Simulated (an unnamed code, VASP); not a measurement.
# Cross-check of NiPS3 between VASP and the unnamed code

Wanted: the spread between two codes on one cell, functional and k mesh. The cell is taken from a series of VASP runs on this material, whose earlier steps may have relaxed, scaled or displaced it; both programs get it as it stands.

Main program and level: unnamed code; plane waves, with VASP 6.6.1 beside it; relaxation of cell and atoms at PBEsol with D3(BJ), DFT+U, single point at PBEsol with D3(BJ), DFT+U and band structure at PBEsol with D3(BJ), DFT+U.

In doubt: warnings of the run leave room for a lower electronic state, so energies may not be the lowest and differences between runs may mislead.

### 1. The structure

Symmetry: C2/m, No. 12, monoclinic system. Conventional cell: a = 5.691 Å, b = 9.856 Å, c = 6.312 Å, α = 90.00°, β = 107.44°, γ = 90.00°. Nearest to Ni lie 6 S at 2.39 to 2.40 Å. Nearest to P lie 3 S at 2.03 to 2.04 Å and 1 P at 2.16 Å. Nearest to S lie 1 P at 2.03 Å and 2 Ni at 2.39 Å. Nearest to S lie 1 P at 2.04 Å and 2 Ni at 2.40 Å. Farther neighbours and most contacts between anions are not listed.

Coordinates:

```cif
data_structure
_symmetry_space_group_name_H-M 'C2/m'
_symmetry_Int_Tables_number 12
_cell_length_a 5.6912
_cell_length_b 9.8564
_cell_length_c 6.3119
_cell_angle_alpha 90.000
_cell_angle_beta 107.437
_cell_angle_gamma 90.000
_cell_volume 337.79
loop_
_atom_site_label
_atom_site_type_symbol
_atom_site_symmetry_multiplicity
_atom_site_Wyckoff_symbol
_atom_site_fract_x
_atom_site_fract_y
_atom_site_fract_z
_atom_site_occupancy
Ni1 Ni 4 g 0.50000 0.16705 0.00000 1
P1 P 4 i 0.06101 0.00000 0.17906 1
S1 S 8 j 0.25906 0.17479 0.25201 1
S2 S 4 i 0.26453 0.00000 0.74770 1
```

### 2. The unnamed code: relaxation of cell and atoms, PBEsol with D3(BJ), DFT+U

The unnamed code runs on its default PAW (the set named soft_2) files.

The relaxed volume is the usual yardstick between codes: its relative difference is about their pressure difference at one cell divided by the bulk modulus.

input.yaml

```yaml
crystal:
  lattice:
    - [2.8455955645, -4.9282173603, -0.0016828978]
    - [2.8455955645, 4.9282173603, -0.0016828978]
    - [-1.8878334336, 0.0, 6.022963411]
  atoms:
    - { symbol: Ni, position: [0.3329483198, 0.6670516802, 0.0], spin: 1.0 }
    - { symbol: Ni, position: [0.6670516802, 0.3329483198, 0.0], spin: 1.0 }
    - { symbol: P, position: [0.06100743, 0.06100743, 0.1790558962] }
    - { symbol: P, position: [0.93899257, 0.93899257, 0.8209441038] }
    - { symbol: S, position: [0.0842750551, 0.4338473891, 0.2520101289] }
    - { symbol: S, position: [0.5661526109, 0.9157249449, 0.7479898711] }
    - { symbol: S, position: [0.2645260399, 0.2645260399, 0.7476977365] }
    - { symbol: S, position: [0.7354739601, 0.7354739601, 0.2523022635] }
    - { symbol: S, position: [0.4338473891, 0.0842750551, 0.2520101289] }
    - { symbol: S, position: [0.9157249449, 0.5661526109, 0.7479898711] }
hamiltonian:
  xc: pbesol
  pseudopotentials: { kind: paw }
  dispersion: d3bj
  hubbard: { sites: [{ species: Ni, l: d, u_eff: 4.0 }] }
magnetization:
  spin_polarized: true
kpoints:
  mp_grid: { grid: [5, 5, 4] }
scf:
  occupations: { method: gaussian, width: 0.05 }
relax:
  f_tol: 0.01
  max_steps: 60
  cell: { stress_tol: 0.05 }
output:
  forces: true
  stress: true
  write_density: true
  write_potential: true
  elf: true
  volumetric_format: npy
```

Run with:

```bash
> dft run input.yaml --threads 4 --pin off --max-ram 9216MiB --backend cpu --events-out ev --progress --plain --runs-dir out
```

Numbers of over 12 decimals in the logs are rounded to 6 here.

Output:

```text
Ni: projections on atomic orbitals take those of the free atom [Ne] 3s2 3p6 3d8 4s2, of charge +0.00 (hamiltonian.pseudopotentials.projection_atoms); the dataset's partial waves leave at most 1.6e-6 of an orbital's norm unspanned inside its sphere
P: projections on atomic orbitals take those of the free atom [Ne] 3s2 3p3, of charge +0.00 (hamiltonian.pseudopotentials.projection_atoms); the dataset's partial waves leave at most 1.0e-7 of an orbital's norm unspanned inside its sphere
S: projections on atomic orbitals take those of the free atom [Ne] 3s2 3p4, of charge +0.00 (hamiltonian.pseudopotentials.projection_atoms); the dataset's partial waves leave at most 1.6e-7 of an orbital's norm unspanned inside its sphere
Engine: dft, x86_64-unknown-linux-gnu
Pseudopotentials: kind: paw
Pseudopotential: Ni, paw, valence charge 18, recommended cutoff 420 eV (normal), Ni.paw
Pseudopotential: P, paw, valence charge 5, recommended cutoff 420 eV (normal), P.paw
Pseudopotential: S, paw, valence charge 6, recommended cutoff 420 eV (normal), S.paw
Functional definition: PBEsol
  exchange = pbesol_x
  correlation = pbesol_c
Crystal: 10 atoms, lattice volume = 168.897 Å³
Basis set: ecut = 420 eV, 3317 PW (Γ), exchange–correlation on 80×80×90 points (8 copies of the dense FFT grid, shifted against one another)
Bands: 52, of which v1, the nominal top of the filled ones, is band 41 counted from 1 (40 counted from 0)
Symmetry: 4 space group operations
Space group: C2/m (ITA 12), of the structure as read, at distance tolerance 5.5e-5 Å
Magnetic group: BNS 12.58 (UNI 65), of the structure as read, at distance tolerance 5.5e-5 Å
k-points: 33 of 100
Non-local potential: Ni, projectors of the file, l = 0: 3, l = 1: 2, l = 2: 3, l = 3: 1
Non-local potential: P, projectors of the file, l = 0: 2, l = 1: 2, l = 2: 2
Non-local potential: S, projectors of the file, l = 0: 2, l = 1: 2, l = 2: 2
PAW form: soft (Blöchl's): semilocal exchange-correlation on the pseudo side does not see the compensation charge
PAW frozen core: Ni, regenerated for the run's functional, and the local potential with it (the file was generated under x = pbe(κ = 0.804, μ = 0.219515), c = pbe(β = 0.066725))
PAW frozen core: P, regenerated for the run's functional, and the local potential with it (the file was generated under x = pbe(κ = 0.804, μ = 0.219515), c = pbe(β = 0.066725))
PAW frozen core: S, regenerated for the run's functional, and the local potential with it (the file was generated under x = pbe(κ = 0.804, μ = 0.219515), c = pbe(β = 0.066725))
PAW one-centre angular grid: Ni, 590 points (default); XC on 64 Gauss nodes
PAW one-centre angular grid: P, 110 points (default); XC on 64 Gauss nodes
PAW one-centre angular grid: S, 110 points (default); XC on 64 Gauss nodes
Initial density: superposition of atomic densities (chi_scale 0.1, normalization cell, long waves kept (reshape's long-wave potential 0.09 eV rms))
Starting moments: Σ|m| = 2 μB on 2 of 10 sites
Initial wavefunctions: pseudopotential atomic-orbital guess
Functional: x = pbesol(κ = 0.804, μ = 0.123457), c = pbesol(β = 0.046)
SCF iter   1: F=—  HF=-18410.509146 eV  |F-HF|=—  |Δ(HF+E_count)|=         —  Δρ=1.38e-1 (↑5.34e-2 ↓1.38e-1)  dr2=6.86e1  dr2_m=2.95e0  M=0.513 μB ∫|m|=0.541 μB  β_m=0.30  ethr=3.10e-3  ⟨swp⟩=7.7  Hψ=15199  notcnv=0  defer=36
preconditioner: auto → Kerker (q_TF=auto, 2.419 Å⁻¹)  [metal: Δε(μ)=0.006 eV  Ē_g=10.082 eV  σ=0.050 eV  W_gap=0.07  n_scr=38 (ndim 8)  ℏωp=23.2 eV  f_vac=0.002  D(μ)=6.51/eV (n_scr^D=54)]
spin=Collinear: Kerker preconditioning applied to the charge; magnetization (m = ρ↑ − ρ↓) channel mixes plain (no charge-response kernel on spin).
SCF iter   2: F=—  HF=-18403.083519 eV  |F-HF|=—  |Δ(HF+E_count)|=    7.43e0  Δρ=3.04e-2 (↑3.04e-2 ↓2.90e-2)  dr2=5.65e0  dr2_m=1.26e-1  M=1.652 μB ∫|m|=1.707 μB  β_m=0.30  ethr=3.10e-3  ⟨swp⟩=3.9  Hψ=8862  notcnv=0  defer=183
SCF iter   3: F=—  HF=-18402.152483 eV  |F-HF|=—  |Δ(HF+E_count)|=   9.31e-1  Δρ=2.47e-2 (↑1.48e-2 ↓2.47e-2)  dr2=5.86e0  dr2_m=1.21e-1  M=1.559 μB ∫|m|=1.613 μB  β_m=0.30  ethr=3.10e-3  ⟨swp⟩=2.2  Hψ=5959  notcnv=0  defer=191
SCF iter   4: F=—  HF=-18401.436467 eV  |F-HF|=—  |Δ(HF+E_count)|=   7.16e-1  Δρ=5.41e-2 (↑1.19e-2 ↓5.41e-2)  dr2=5.23e0  dr2_m=1.01e0  M=2.883 μB ∫|m|=2.919 μB  β_m=1.00  ethr=3.10e-3  ⟨swp⟩=3.8  Hψ=6111  notcnv=0  defer=192
SCF iter   5: F=—  HF=-18401.284732 eV  |F-HF|=—  |Δ(HF+E_count)|=   1.52e-1  Δρ=1.61e-2 (↑6.25e-3 ↓1.61e-2)  dr2=5.46e-1  dr2_m=9.36e-2  M=3.508 μB ∫|m|=3.557 μB  β_m=1.00  ethr=3.10e-3  ⟨swp⟩=2.4  Hψ=5245  notcnv=0  defer=201
SCF iter   6: F=—  HF=-18401.480691 eV  |F-HF|=—  |Δ(HF+E_count)|=   1.96e-1  Δρ=5.99e-3 (↑5.99e-3 ↓3.74e-3)  dr2=6.96e-2  dr2_m=5.92e-3  M=3.714 μB ∫|m|=3.780 μB  β_m=0.30  ethr=6.66e-4  ⟨swp⟩=2.9  Hψ=5818  notcnv=0  defer=216
Mixer restart at iter 6: flushing history
spin-set hold released at iteration 6 (site moments contracting): the magnetisation degrees of freedom join the quasi-Newton model from the next iteration; the mixer history was flushed
[...]
SCF iter  11: F=—  HF=-18402.270735 eV  |F-HF|=—  |Δ(HF+E_count)|=   2.13e-3  Δρ=5.52e-4 (↑2.87e-4 ↓5.52e-4)  dr2=4.99e-4  dr2_m=1.17e-4  M=4.000 μB ∫|m|=4.111 μB  β_m=0.86  ethr=2.50e-5  ⟨swp⟩=2.0  Hψ=4963  notcnv=0  defer=307
SCF iter  12: F=—  HF=-18402.270845 eV  |F-HF|=—  |Δ(HF+E_count)|=   1.10e-4  Δρ=2.24e-4 (↑8.64e-5 ↓2.24e-4)  dr2=6.98e-5  dr2_m=2.29e-5  M=4.000 μB ∫|m|=4.113 μB  β_m=0.80  ethr=6.08e-7  ⟨swp⟩=2.8  Hψ=6257  notcnv=0  defer=307
SCF iter  13: F=—  HF=-18402.270844 eV  |F-HF|=—  |Δ(HF+E_count)|=   5.84e-7  Δρ=5.94e-5 (↑4.84e-5 ↓5.94e-5)  dr2=6.23e-6  dr2_m=3.68e-6  M=4.000 μB ∫|m|=4.113 μB  β_m=0.90  ethr=8.51e-8  ⟨swp⟩=2.5  Hψ=5507  notcnv=0  defer=307
SCF iter  14: F=—  HF=-18402.270846 eV  |F-HF|=—  |Δ(HF+E_count)|=   2.07e-6  Δρ=2.90e-5 (↑8.53e-6 ↓2.90e-5)  dr2=1.74e-6  dr2_m=3.00e-7  M=4.000 μB ∫|m|=4.113 μB  β_m=0.95  ethr=7.59e-9  ⟨swp⟩=2.2  Hψ=5499  notcnv=0  defer=307
iter 15 did not close the SCF: its close was put off for a magnetic moment that had not settled (scf_convergence_deferred on its scf_iter line)
SCF iter  15: F=-18402.270846 eV  HF=-18402.270846 eV  |F-HF|=2.81e-8  |Δ(HF+E_count)|=   9.06e-8  Δρ=8.73e-6 (↑3.99e-6 ↓8.73e-6)  dr2=9.25e-8  dr2_m=5.80e-8  M=4.000 μB ∫|m|=4.113 μB  β_m=0.97  ethr=1.22e-10  ⟨swp⟩=2.8  Hψ=11101  notcnv=0
SCF iter  16: F=-18402.270846 eV  HF=-18402.270846 eV  |F-HF|=2.19e-9  |Δ(HF+E_count)|=   1.57e-8  Δρ=1.77e-6 (↑7.23e-7 ↓1.77e-6)  dr2=7.75e-9  dr2_m=1.81e-9  M=4.000 μB ∫|m|=4.113 μB  ethr=1.13e-10  ⟨swp⟩=1.0  Hψ=8117  notcnv=0
SCF 1 converged in 16 iterations: F = -18402.270846 eV  dr2 = 7.75e-9
a single-point calculation of the run's input, under the relaxation's own `scf.mixing.negative_modes` where the relaxation goes by `scf.lower_state_search: light` itself or types `scf.max_iter`, was made at the relaxed geometry, from the atoms, in 16 SCF iterations in all. It converged +0.0 meV from the relaxation's final energy, with moments (1.37, 1.37, 0.02, 0.02, 0.10, 0.10, 0.10, 0.10, 0.10, 0.10 Bohr magnetons, atom by atom), which does not count as lower, and the relaxation's result stands. No further magnetic order was relaxed to its end, and one can end lower (see `relax.adjacent_minimum`). Of at least 1 other set(s) of starting moments it isn't known whether they lead lower.
SCF converged after 8 iterations
Magnetization: 4.0000 μB (43.0000 up, 39.0000 down)
Absolute magnetization: 4.1111 μB (∫|ρ↑−ρ↓|, with the PAW one-centre terms)
Spin contamination: 0.0127 ħ² per cell (⟨S²⟩ above its minimum at these occupations)
Per-site moments (μB) at R_I (Å): [(1.367872, 0.992302), (1.367872, 0.992302), (0.021084, 0.840674), (0.021084, 0.840674), (0.101188, 0.840674), (0.101188, 0.840674), (0.103169, 0.842699), (0.103169, 0.842699), (0.101188, 0.840674), (0.101188, 0.840674)]
Free energy (F): -18402.270846 eV
Harris-Foulkes:  -18402.270846 eV  (|F-HF|=1.46e-11)
Internal energy: -18402.270846 eV  (E = F + TS)
E sigma→0 (E₀):  -18402.270846 eV
Fermi energy:    8.615906 eV
--- Per-component energies (eV) ---
  E_band       = -891.611317
  E_kinetic    = 1350.150724
  E_local      = -12437.793877  (includes V_loc(G=0)·N_el)
  E_nonlocal   = 1523.762335
  E_hartree    = 5333.633707
  E_xc         = -868.546838
  E_vxc        = -865.320386  (∫ρ·V_xc dr)
  E_hubbard    = 2.198786  (on-site DFT+U / exact-exchange correction)
  E_vhub       = -29.860889  (the Hubbard potential's part of the band-sum identity)
  E_paw        = -7808.392801  (= ΣΔE_a)
  E_vpaw       = -1099.817106  (= ΣTr[D̂ρ^β])
  E_aug_tail   = 0.001046  (compensation charges beyond the density's cutoff)
  E_ewald      = -5495.261853
  E_disp       = -2.880542  (pairwise vdW)
  E_core_change = 0.858466  (= ΣΔE_core)
  E_smearing   = -0.000000  (= −TS)
  E_closure    = 0.000000  (closes the sum)
  Σ components = -18402.270846   (vs F -18402.270846, Δ=0.00e0)
--- Forces (eV/Å), atoms counted from 1 ---
  atom   1  Ni     0.00000000    -0.00069310     0.00000000
  atom   2  Ni     0.00000000     0.00069310     0.00000000
  atom   3  P     -0.00073215     0.00000000     0.00350330
  atom   4  P      0.00073215     0.00000000    -0.00350330
  atom   5  S     -0.00137417    -0.00234310     0.00038727
  atom   6  S      0.00137417    -0.00234310    -0.00038727
  atom   7  S     -0.00311038     0.00000000     0.00080248
  atom   8  S      0.00311038     0.00000000    -0.00080248
  atom   9  S     -0.00137417     0.00234310     0.00038727
  atom  10  S      0.00137417     0.00234310    -0.00038727
  max |Σ_I F_I| component: 4.34e-19 eV/Å
--- Stress (GPa, compression-positive) ---
       -0.010685       0.000000      -0.001109
        0.000000      -0.007753       0.000000
       -0.001113       0.000000       0.003186
  P = ⅓ Tr σ = -0.0051 GPa (-0.051 kbar)
--- Band table (eV; the first three rows and the last of 66) ---
  k-point 0 ↑: bands = [... 37 lower, 6.8307, 6.9483, 7.1630, 7.3026, 7.9741, 8.0445, 10.7387, 11.0035, ... 7 higher]
  k-point 1 ↑: bands = [... 37 lower, 6.9503, 6.9928, 7.1654, 7.1757, 8.0481, 8.0710, 10.7349, 11.1627, ... 7 higher]
  k-point 2 ↑: bands = [... 37 lower, 6.7379, 6.9305, 7.0574, 7.2220, 8.0546, 8.1618, 10.7872, 11.1417, ... 7 higher]
  k-point 32 ↓: bands = [... 37 lower, 6.6925, 7.0345, 9.0779, 9.2499, 9.5539, 9.7488, 11.0536, 11.1660, ... 7 higher]
--- Relaxed structure (5 steps of the walk, 5 accepted, 1 SCFs on fresh bases) ---
  F+E_penalty+E_count = -18402.27084636 eV   max|allowed force component| = 3.503e-3 eV/Å   (the final SCF, on the basis selected at the relaxed cell)
  cell:  # Å, volume = 170.6655 Å³
    - [2.858081, -4.948060, -0.00495185]
    - [2.858081, 4.948060, -0.00495185]
    - [-1.903027, 3.18597507968099e-18, 6.037312]
  atoms:
    - { symbol: Ni, position: [0.332949, 0.667051, 0.0] }
    - { symbol: Ni, position: [0.667051, 0.332949, 0.0] }
    - { symbol: P, position: [0.061446, 0.061446, 0.178853] }
    - { symbol: P, position: [0.938554, 0.938554, 0.821147] }
    - { symbol: S, position: [0.085205, 0.433704, 0.252801] }
    - { symbol: S, position: [0.566296, 0.914795, 0.747199] }
    - { symbol: S, position: [0.262467, 0.262467, 0.747033] }
    - { symbol: S, position: [0.737533, 0.737533, 0.252967] }
    - { symbol: S, position: [0.433704, 0.085205, 0.252801] }
    - { symbol: S, position: [0.914795, 0.566296, 0.747199] }
```

Elapsed: 59 s, on 4 threads of Intel Xeon Platinum 8488C (Sapphire Rapids), shared host; peak memory 1.2 GiB; 3.7 min of CPU time.

[end of part 1 of 3]

[Lines on the potential files, build, host, timing and source positions are cut from VASP's logs without a mark.]

[Logs are printed without paths, hosts, clocks, repeated set-up lines and the standing remarks that a program may print on its own settings, such as how far it seeks lower states.]

[Hosts, paths, dates, database ids (printed as entryN), source tags and the programs' standing remarks are cut or masked in the printed files.]
